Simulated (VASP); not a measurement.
A convergence study with VASP on Ag (fcc): one setting is varied, all else stays as given below, so the limit is that of these other settings.

```
CELL_PARAMETERS angstrom
      0.00000     2.04500     2.04500
      2.04500     0.00000     2.04500
      2.04500     2.04500     0.00000
ATOMIC_POSITIONS crystal
  Ag 0.00000 0.00000 0.00000
```

Level of theory: PBEsol GGA, VASP's PBE PAW potentials (set 64) (plane waves; VASP 6.6.1). The tightest run used: 550 eV cut-off, 25×25×25 Γ-centred mesh, tetrahedra with Blöchl corrections, potentials Ag.

| setting | E (eV/atom) | pressure (GPa) | irreducible k-points |
|---|---|---|---|
| 3×3×3 mesh | -3.6533 | -6.68 | 4 |
| 4×4×4 mesh | -3.2063 | -2.77 | 8 |
| 5×5×5 mesh | -3.3455 | -3.68 | 10 |
| 6×6×6 mesh | -3.2981 | -3.36 | 16 |
| 7×7×7 mesh | -3.3151 | -3.35 | 20 |

These are the cheaper rows. Estimate the results at 25×25×25 mesh, and how far the last row shown lies from them.

```json
[
 {"quantity": "E (eV/atom)", "tightest run": "-3.3045", "last row shown is off by": "-0.0106"},
 {"quantity": "pressure (GPa)", "tightest run": "-3.19", "last row shown is off by": "-0.16"}
]
```

The compound is Ag in the fcc structure. The cell was not relaxed at this level.
